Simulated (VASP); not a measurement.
Data:

```
CELL_PARAMETERS angstrom
      4.01428     0.00000     0.00000
      0.00000     4.23060     0.00000
      0.00000     0.00000     4.06456
ATOMIC_POSITIONS crystal
  Cs 0.00000 0.00000 0.00000
  Cl 0.51295 0.50000 0.50000
```

Level of theory: PBE GGA, VASP's PBE PAW potentials (set 64) (plane waves; VASP). Numerical set-up: 400 eV cut-off, 6×6×6 Γ-centred mesh, Gaussian smearing of 0.050 eV, potentials Cs_sv Cl.

**Question.** Give the stress tensor in GPa (positive for a compressed cell).

**Answer.** 
```
1.96  0.00  0.00
0.00  0.46  0.00
0.00  0.00  1.59
```
The pressure is its mean diagonal, 1.34 GPa.

The compound is CsCl in the CsCl type structure. The cell was not relaxed at this level, atoms are displaced from their ideal sites.
